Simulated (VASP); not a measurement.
# NiGe: structure and properties in VASP, part 3 of 9

What structure does NiGe take at this level, and what are its properties? The start is a cell from a database of measured crystal structures.

VASP 6.6.1; optB86b-vdW, DFT+U (Ni d 4 eV), spin-polarised from a ferromagnetic start; plane waves and PAW (Ni, Ge_d).

Still holding for the runs below: A U on the itinerant d states of such a compound is hard to justify; it moves the bands at the Fermi level.

So far, pressure (GPa): step 2 (full relaxation (optB86b-vdW + U)) -0.0324.

## 3. Second relaxation

The basis stayed that of the start cell while the cell moved. A rerun from the cell reached resets it; the error of the finite cutoff stays.

The input, INCAR:

```
SYSTEM = NiGe
PREC = Accurate
ENCUT = 410
EDIFF = 1E-06
NELM = 100
ISMEAR = 0
SIGMA = 0.05
LREAL = .FALSE.
ALGO = Normal
GGA = MK
AGGAC = 0
LUSE_VDW = .TRUE.
PARAM1 = 0.1234
PARAM2 = 1
LASPH = .TRUE.
NBANDS = 66
ISPIN = 2
MAGMOM = 1 1 1 1 0 0 0 0
LDAU = .TRUE.
LDAUTYPE = 2
LDAUL = 2 -1
LDAUU = 4 0
LDAUJ = 0 0
LDAUPRINT = 1
LMAXMIX = 4
LORBIT = 11
LWAVE = .FALSE.
LCHARG = .FALSE.
KPAR = 4
IBRION = 2
NSW = 60
ISIF = 3
EDIFFG = -0.01
```

The input, POSCAR:

```
NiGe
1.0
    5.2483524260      0.0000000000      0.0000000000
    0.0000000000      3.4540535075      0.0000000000
    0.0000000000      0.0000000000      5.7215365695
Ni Ge
4 4
Direct
    0.9928785512      0.7500000000      0.1925649652
    0.0071214488      0.2500000000      0.8074350348
    0.5071214488      0.2500000000      0.6925649652
    0.4928785512      0.7500000000      0.3074350348
    0.8073143662      0.7500000000      0.5903088796
    0.1926856338      0.2500000000      0.4096911204
    0.6926856338      0.2500000000      0.0903088796
    0.3073143662      0.7500000000      0.9096911204
```

The input, KPOINTS:

```
Automatic mesh
0
Gamma
5 8 5
0 0 0
```

Potentials, in the order of the species: Ni and Ge_d (PBE family, release 64).

Command:

```console
$ mpirun -np 4 vasp_std
```

Output:

```text
[banner, memory and clock lines left out]
running    4 mpi-ranks, on    1 nodes
 distrk:  each k-point on    1 cores,    4 groups
 distr:  one band on    1 cores,    1 groups

 POSCAR found type information on POSCAR NiGe
 POSCAR found :  2 types and       8 ions
 [... a notice as in an earlier step ...]

 [... a notice as in an earlier step ...]

 LDA part: xc-table for (Slater+PW92), standard interpolation
 POSCAR, INCAR and KPOINTS ok, starting setup
 FFT: planning ... GRIDC
 FFT: planning ... GRID_SOFT
 FFT: planning ... GRID
 WAVECAR not read
 entering main loop
       N       E                     dE             d eps       ncg     rms          rms(c)
DAV:   1     0.948566856221E+03    0.94857E+03   -0.33410E+04 14482   0.342E+03
DAV:   2     0.182763818562E+03   -0.76580E+03   -0.71304E+03 11880   0.788E+02
DAV:   3     0.179300335074E+01   -0.18097E+03   -0.17352E+03 12034   0.224E+02
DAV:   4    -0.107625766708E+02   -0.12556E+02   -0.12442E+02 13266   0.693E+01
DAV:   5    -0.110350560016E+02   -0.27248E+00   -0.27232E+00 13068   0.118E+01    0.191E+01
DAV:   6    -0.138797305465E+02   -0.28447E+01   -0.24349E+01 15526   0.542E+01    0.183E+01
DAV:   7    -0.959181593719E+01    0.42879E+01   -0.10726E+01 13314   0.393E+01    0.444E+00
DAV:   8    -0.964965539950E+01   -0.57839E-01   -0.86128E-01 14660   0.601E+00    0.269E+00
DAV:   9    -0.962868340193E+01    0.20972E-01   -0.18736E-01 13132   0.389E+00    0.912E-01
DAV:  10    -0.963194775962E+01   -0.32644E-02   -0.17603E-02 15606   0.131E+00    0.347E-01
DAV:  11    -0.963334478747E+01   -0.13970E-02   -0.64418E-03 13242   0.511E-01    0.166E-01
DAV:  12    -0.963376828197E+01   -0.42349E-03   -0.13359E-03 13026   0.378E-01    0.833E-02
DAV:  13    -0.963385441480E+01   -0.86133E-04   -0.24669E-04 12988   0.130E-01    0.373E-02
DAV:  14    -0.963385966954E+01   -0.52547E-05   -0.54117E-05 12584   0.463E-02    0.164E-02
DAV:  15    -0.963386199327E+01   -0.23237E-05   -0.40087E-06 10514   0.183E-02    0.480E-03
DAV:  16    -0.963386276078E+01   -0.76751E-06   -0.19381E-06  8472   0.986E-03
   1 F= -.96338628E+01 E0= -.96333309E+01  d E =-.963386E+01  mag=    -0.0003
 curvature:   0.00 expect dE= 0.000E+00 dE for cont linesearch  0.000E+00
 trial: gam= 0.00000 g(F)=  0.112E-04 g(S)=  0.158E-03 ort = 0.000E+00 (trialstep = 0.100E+01)
 search vector abs. value=  0.169E-03
 bond charge predicted
       N       E                     dE             d eps       ncg     rms          rms(c)
DAV:   1    -0.963722019925E+01   -0.33582E-02   -0.37577E-02 14300   0.205E+00    0.478E-01
DAV:   2    -0.963775604071E+01   -0.53584E-03   -0.21468E-02 13260   0.178E+00    0.474E-01
DAV:   3    -0.963420410071E+01    0.35519E-02   -0.89015E-03 13270   0.117E+00    0.139E-01
DAV:   4    -0.963387736156E+01    0.32674E-03   -0.65028E-04 15846   0.217E-01    0.300E-02
DAV:   5    -0.963387211173E+01    0.52498E-05   -0.93340E-05 13074   0.921E-02    0.169E-02
DAV:   6    -0.963387132308E+01    0.78865E-06   -0.88771E-06 12948   0.242E-02
   2 F= -.96338713E+01 E0= -.96333479E+01  d E =-.856231E-05  mag=    -0.0000
 trial-energy change:   -0.000009  1 .order   -0.000019   -0.000169    0.000131
 step:   0.5112(harm=  0.5633)  dis= 0.00014  next Energy=    -9.633905 (dE=-0.419E-04)
 bond charge predicted
       N       E                     dE             d eps       ncg     rms          rms(c)
DAV:   1    -0.963470562934E+01   -0.83352E-03   -0.90392E-03 14300   0.101E+00    0.234E-01
DAV:   2    -0.963482363363E+01   -0.11800E-03   -0.51278E-03 13206   0.869E-01    0.232E-01
DAV:   3    -0.963398323993E+01    0.84039E-03   -0.21191E-03 13170   0.569E-01    0.689E-02
DAV:   4    -0.963390099971E+01    0.82240E-04   -0.15668E-04 15798   0.109E-01    0.143E-02
DAV:   5    -0.963389874746E+01    0.22523E-05   -0.22482E-05 13010   0.447E-02    0.812E-03
DAV:   6    -0.963389807982E+01    0.66764E-06   -0.17207E-06  9008   0.108E-02
   3 F= -.96338981E+01 E0= -.96333716E+01  d E =-.353190E-04  mag=     0.0000
 curvature:  -0.28 expect dE=-0.754E-05 dE for cont linesearch -0.106E-05
 trial: gam= 0.01053 g(F)=  0.880E-05 g(S)=  0.184E-04 ort = 0.254E-04 (trialstep = 0.902E+00)
 search vector abs. value=  0.277E-04
 reached required accuracy - stopping structural energy minimisation
```

Wall time 2.7 min (4 MPI ranks of Intel Xeon 6975P-C (Granite Rapids), shared host); peak memory 2.5 GiB; 11 min of CPU time.

OUTCAR, selected parts (step 3):

```text
  LATTYP: Found a simple orthorhombic cell.
 ALAT       =     3.4540535075
 B/A-ratio  =     1.5194762949
 C/A-ratio  =     1.6564701610

 Found     45 irreducible k-points:

   ENCUT  =  410.0 eV  30.13 Ry    5.49 a.u.   8.67  5.70  9.45*2*pi/ulx,y,z

   NELECT =      96.0000    total number of electrons

atom =   1  type =  1  l = 2

 onsite density matrix

spin component  1

  0.8597 -0.0382 -0.0000 -0.0000 -0.0000
 -0.0382  0.8479  0.0000 -0.0000  0.0000
 -0.0000  0.0000  0.8875  0.0246  0.0125
 -0.0000 -0.0000  0.0246  0.8724  0.0210
 -0.0000  0.0000  0.0125  0.0210  0.8934

spin component  2

 occupancies and eigenvectors

  o =  0.8151  v =  0.0000  0.0000  0.0000  0.0000  0.0000  0.6507  0.7594  0.0000  0.0000  0.0000      0.0000  0.0000  0.0000  0.0000  0.0000  0.0000  0.0000  0.0000  0.0000  0.0000
  o =  0.8151  v =  0.6507  0.7594  0.0000  0.0000  0.0000  0.0000  0.0000  0.0000  0.0000  0.0000      0.0000  0.0000  0.0000  0.0000  0.0000  0.0000  0.0000  0.0000  0.0000  0.0000
  o =  0.8515  v =  0.0000  0.0000  0.0000  0.0000  0.0000  0.0000  0.0000 -0.4744  0.8358 -0.2765      0.0000  0.0000  0.0000  0.0000  0.0000  0.0000  0.0000  0.0000  0.0000  0.0000
  o =  0.8515  v =  0.0000  0.0000 -0.4744  0.8358 -0.2765  0.0000  0.0000  0.0000  0.0000  0.0000      0.0000  0.0000  0.0000  0.0000  0.0000  0.0000  0.0000  0.0000  0.0000  0.0000
  o =  0.8784  v =  0.0000  0.0000  0.0000  0.0000  0.0000  0.0000  0.0000 -0.6623 -0.1319  0.7376      0.0000  0.0000  0.0000  0.0000  0.0000  0.0000  0.0000  0.0000  0.0000  0.0000
  o =  0.8784  v =  0.0000  0.0000 -0.6623 -0.1319  0.7376  0.0000  0.0000  0.0000  0.0000  0.0000      0.0000  0.0000  0.0000  0.0000  0.0000  0.0000  0.0000  0.0000  0.0000  0.0000
  o =  0.8925  v =  0.0000  0.0000  0.0000  0.0000  0.0000 -0.7594  0.6507  0.0000  0.0000  0.0000      0.0000  0.0000  0.0000  0.0000  0.0000  0.0000  0.0000  0.0000  0.0000  0.0000
  o =  0.8925  v = -0.7594  0.6507  0.0000  0.0000  0.0000  0.0000  0.0000  0.0000  0.0000  0.0000      0.0000  0.0000  0.0000  0.0000  0.0000  0.0000  0.0000  0.0000  0.0000  0.0000
  o =  0.9234  v =  0.0000  0.0000  0.0000  0.0000  0.0000  0.0000 -0.0000  0.5800  0.5330  0.6160      0.0000  0.0000  0.0000  0.0000  0.0000  0.0000  0.0000  0.0000  0.0000  0.0000
  o =  0.9234  v =  0.0000 -0.0000  0.5800  0.5330  0.6161  0.0000  0.0000  0.0000  0.0000  0.0000      0.0000  0.0000  0.0000  0.0000  0.0000  0.0000  0.0000  0.0000  0.0000  0.0000

atom =   2  type =  1  l = 2

 onsite density matrix

spin component  1

  0.8597 -0.0382 -0.0000 -0.0000 -0.0000
 -0.0382  0.8479  0.0000 -0.0000 -0.0000
 -0.0000  0.0000  0.8875  0.0246  0.0125
 -0.0000 -0.0000  0.0246  0.8724  0.0210
 -0.0000 -0.0000  0.0125  0.0210  0.8934

spin component  2

 occupancies and eigenvectors

  o =  0.8151  v =  0.0000  0.0000  0.0000  0.0000  0.0000  0.6507  0.7594  0.0000  0.0000  0.0000      0.0000  0.0000  0.0000  0.0000  0.0000  0.0000  0.0000  0.0000  0.0000  0.0000
  o =  0.8151  v =  0.6507  0.7594  0.0000  0.0000  0.0000  0.0000  0.0000  0.0000  0.0000  0.0000      0.0000  0.0000  0.0000  0.0000  0.0000  0.0000  0.0000  0.0000  0.0000  0.0000
  o =  0.8515  v =  0.0000  0.0000  0.0000  0.0000  0.0000  0.0000 -0.0000  0.4744 -0.8358  0.2765      0.0000  0.0000  0.0000  0.0000  0.0000  0.0000  0.0000  0.0000  0.0000  0.0000
  o =  0.8515  v =  0.0000 -0.0000  0.4744 -0.8358  0.2765  0.0000  0.0000  0.0000  0.0000  0.0000      0.0000  0.0000  0.0000  0.0000  0.0000  0.0000  0.0000  0.0000  0.0000  0.0000
  o =  0.8784  v =  0.0000  0.0000  0.0000  0.0000  0.0000  0.0000 -0.0000 -0.6623 -0.1319  0.7376      0.0000  0.0000  0.0000  0.0000  0.0000  0.0000  0.0000  0.0000  0.0000  0.0000
  o =  0.8784  v =  0.0000 -0.0000 -0.6623 -0.1319  0.7376  0.0000  0.0000  0.0000  0.0000  0.0000      0.0000  0.0000  0.0000  0.0000  0.0000  0.0000  0.0000  0.0000  0.0000  0.0000
  o =  0.8925  v =  0.0000  0.0000  0.0000  0.0000  0.0000 -0.7594  0.6507  0.0000  0.0000  0.0000      0.0000  0.0000  0.0000  0.0000  0.0000  0.0000  0.0000  0.0000  0.0000  0.0000
  o =  0.8925  v = -0.7594  0.6507  0.0000  0.0000  0.0000  0.0000  0.0000  0.0000  0.0000  0.0000      0.0000  0.0000  0.0000  0.0000  0.0000  0.0000  0.0000  0.0000  0.0000  0.0000
  o =  0.9234  v =  0.0000  0.0000  0.0000  0.0000  0.0000  0.0000 -0.0000  0.5800  0.5330  0.6160      0.0000  0.0000  0.0000  0.0000  0.0000  0.0000  0.0000  0.0000  0.0000  0.0000
  o =  0.9234  v =  0.0000 -0.0000  0.5800  0.5330  0.6161  0.0000  0.0000  0.0000  0.0000  0.0000      0.0000  0.0000  0.0000  0.0000  0.0000  0.0000  0.0000  0.0000  0.0000  0.0000

atom =   3  type =  1  l = 2

 onsite density matrix

spin component  1

  0.8597  0.0382 -0.0000 -0.0000  0.0000
  0.0382  0.8479  0.0000 -0.0000 -0.0000
 -0.0000  0.0000  0.8875 -0.0246  0.0125
 -0.0000 -0.0000 -0.0246  0.8724 -0.0210
  0.0000 -0.0000  0.0125 -0.0210  0.8934

spin component  2

 occupancies and eigenvectors

  o =  0.8151  v =  0.0000  0.0000  0.0000  0.0000  0.0000 -0.6507  0.7594 -0.0000 -0.0000  0.0000      0.0000  0.0000  0.0000  0.0000  0.0000  0.0000  0.0000  0.0000  0.0000  0.0000
  o =  0.8151  v = -0.6507  0.7594 -0.0000 -0.0000  0.0000  0.0000  0.0000  0.0000  0.0000  0.0000      0.0000  0.0000  0.0000  0.0000  0.0000  0.0000  0.0000  0.0000  0.0000  0.0000
[...]
o =  0.8515  v =  0.0000  0.0000  0.0000  0.0000  0.0000  0.0000 -0.0000 -0.4744 -0.8358 -0.2765      0.0000  0.0000  0.0000  0.0000  0.0000  0.0000  0.0000  0.0000  0.0000  0.0000
  o =  0.8515  v =  0.0000 -0.0000 -0.4744 -0.8358 -0.2765  0.0000  0.0000  0.0000  0.0000  0.0000      0.0000  0.0000  0.0000  0.0000  0.0000  0.0000  0.0000  0.0000  0.0000  0.0000
  o =  0.8784  v =  0.0000  0.0000  0.0000  0.0000  0.0000  0.0000  0.0000 -0.6623  0.1319  0.7376      0.0000  0.0000  0.0000  0.0000  0.0000  0.0000  0.0000  0.0000  0.0000  0.0000
  o =  0.8784  v =  0.0000  0.0000 -0.6623  0.1319  0.7376  0.0000  0.0000  0.0000  0.0000  0.0000      0.0000  0.0000  0.0000  0.0000  0.0000  0.0000  0.0000  0.0000  0.0000  0.0000
  o =  0.8925  v =  0.0000  0.0000  0.0000  0.0000  0.0000 -0.7594 -0.6507  0.0000 -0.0000  0.0000      0.0000  0.0000  0.0000  0.0000  0.0000  0.0000  0.0000  0.0000  0.0000  0.0000
  o =  0.8925  v = -0.7594 -0.6507  0.0000 -0.0000  0.0000  0.0000  0.0000  0.0000  0.0000  0.0000      0.0000  0.0000  0.0000  0.0000  0.0000  0.0000  0.0000  0.0000  0.0000  0.0000
  o =  0.9234  v =  0.0000  0.0000  0.0000  0.0000  0.0000  0.0000  0.0000  0.5800 -0.5330  0.6160      0.0000  0.0000  0.0000  0.0000  0.0000  0.0000  0.0000  0.0000  0.0000  0.0000
  o =  0.9234  v =  0.0000  0.0000  0.5800 -0.5330  0.6161  0.0000  0.0000  0.0000  0.0000  0.0000      0.0000  0.0000  0.0000  0.0000  0.0000  0.0000  0.0000  0.0000  0.0000  0.0000

 E-fermi :   8.9504

 spin component 1
 k-point     1 :       0.0000    0.0000    0.0000
  band No.  band energies     occupation
    ...
     44       6.8104      1.00000
     45       7.1573      1.00000
     46       7.6423      1.00000
     47       7.8452      1.00000
     48       8.0686      1.00000
     49       9.6235      0.00000
     50       9.9395      0.00000
     51      12.9395      0.00000
     52      13.2172      0.00000
     53      13.5275      0.00000
    ...

 k-point     2 :       0.2000    0.0000    0.0000
  band No.  band energies     occupation
    ...
     44       6.8644      1.00000
     45       6.9315      1.00000
     46       7.3302      1.00000
     47       8.0525      1.00000
     48       8.6410      1.00000
     49      10.2809      0.00000
     50      10.9703      0.00000
     51      12.7014      0.00000
     52      13.0664      0.00000
     53      13.1196      0.00000
    ...

 k-point     3 :       0.4000    0.0000    0.0000
  band No.  band energies     occupation
    ...
     42       6.5201      1.00000
     43       6.8149      1.00000
     44       6.8315      1.00000
     45       6.8566      1.00000
     46       6.9691      1.00000
     47       9.0388      0.00621
     48       9.8192      0.00000
     49      10.8857      0.00000
     50      11.2660      0.00000
     51      11.8071      0.00000
    ...

 k-point     4 :       0.0000    0.1250    0.0000
  band No.  band energies     occupation
    ...
     44       6.8252      1.00000
     45       7.3083      1.00000
     46       7.6850      1.00000
     47       7.6974      1.00000
     48       7.9372      1.00000
     49       9.8959      0.00000
     50       9.9849      0.00000
     51      11.3413      0.00000
     52      11.5688      0.00000
     53      12.9081      0.00000
    ...

Total vdW correction in eV:     16.8389107

  Total        0.0088145      0.0423918     -0.0341939     -0.0000000      0.0000000      0.0000000
  in kB        0.1362610      0.6553235     -0.5285948     -0.0000000      0.0000000      0.0000000
  external PRESSURE =       0.0876632 kB  Pullay stress =       0.0000000 kB

  energy-cutoff  :      410.00
  volume of cell :      103.64
      direct lattice vectors                 reciprocal lattice vectors
     5.246999218 -0.000000000  0.000000000     0.190585125 -0.000000000  0.000000000
     0.000000000  3.453782509  0.000000000     0.000000000  0.289537629  0.000000000
     0.000000000  0.000000000  5.719133955     0.000000000  0.000000000  0.174851648

 POSITION                                       TOTAL-FORCE (eV/Angst)
 -----------------------------------------------------------------------------------
      5.20959      2.59034      1.10117        -0.003171      0.000000     -0.004833
      0.03740      0.86345      4.61797         0.003171     -0.000000      0.004833
      2.66090      0.86345      3.96074         0.003171     -0.000000     -0.004833
      2.58609      2.59034      1.75840        -0.003171      0.000000      0.004833
      4.23598      2.59034      3.37593         0.002674     -0.000000     -0.002242
      1.01102      0.86345      2.34320        -0.002674      0.000000      0.002242
      3.63452      0.86345      0.51637        -0.002674      0.000000     -0.002242
      1.61248      2.59034      5.20277         0.002674     -0.000000      0.002242
 -----------------------------------------------------------------------------------
    total drift:                               -0.000000      0.000000      0.000000

  FREE ENERGIE OF THE ION-ELECTRON SYSTEM (eV)
  ---------------------------------------------------
  free  energy   TOTEN  =        -9.6338980798 eV

  energy  without entropy=       -9.6328451876  energy(sigma->0) =       -9.63337163

Total vdW correction in eV:     16.8388839

 total charge
# of ion       s       p       d       tot
------------------------------------------
    1        0.456   0.535   8.687   9.677
    2        0.456   0.535   8.687   9.677
    3        0.456   0.535   8.687   9.677
    4        0.456   0.535   8.687   9.677
    5        1.149   1.195  10.088  12.431
    6        1.149   1.195  10.088  12.431
    7        1.149   1.195  10.088  12.431
    8        1.149   1.195  10.088  12.431
--------------------------------------------------
tot          6.418   6.917  75.099  88.434

 magnetization (x)
# of ion       s       p       d       tot
------------------------------------------
    1        0.000   0.000   0.000   0.000
    2        0.000   0.000   0.000   0.000
    3        0.000   0.000   0.000   0.000
    4        0.000   0.000   0.000   0.000
    5       -0.000  -0.000  -0.000  -0.000
    6       -0.000  -0.000  -0.000  -0.000
    7       -0.000  -0.000  -0.000  -0.000
    8       -0.000  -0.000  -0.000  -0.000
--------------------------------------------------
tot         -0.000  -0.000   0.000   0.000

[... 6 parts as in an earlier step ...]

[... 5 further parts left out ...]
```

Little changed from the start: no atom moved by 0.005 Å and no cell edge by 0.1 %.

Numbers from this step:

```yaml
free_energy_toten: -9.634 eV
energy_at_zero_smearing: -9.633 eV
fermi_energy: 8.950 eV
pressure: 0.008766 GPa
scf_cycles_over_all_ionic_steps: 28
```

It ends with a largest force of 0.006 eV/Å and a pressure of 0.01 GPa. The volume moved by only 0.08 %, so the volume is settled.

[end of part 3 of 9]

[Lines on the potential files, build, host, timing and source positions are cut from VASP's logs without a mark.]

[Logs are printed without paths, hosts, clocks, repeated set-up lines and the standing remarks that a program may print on its own settings, such as how far it seeks lower states.]

[Hosts, paths, dates, database ids (printed as entryN), source tags and the programs' standing remarks are cut or masked in the printed files.]

[A measured line is paired with the nearest computed mode of its activity, which favours agreement.]

[In band tables of VASP the shares of atoms and orbitals are scaled to a sum of 1 inside the atoms' spheres.]
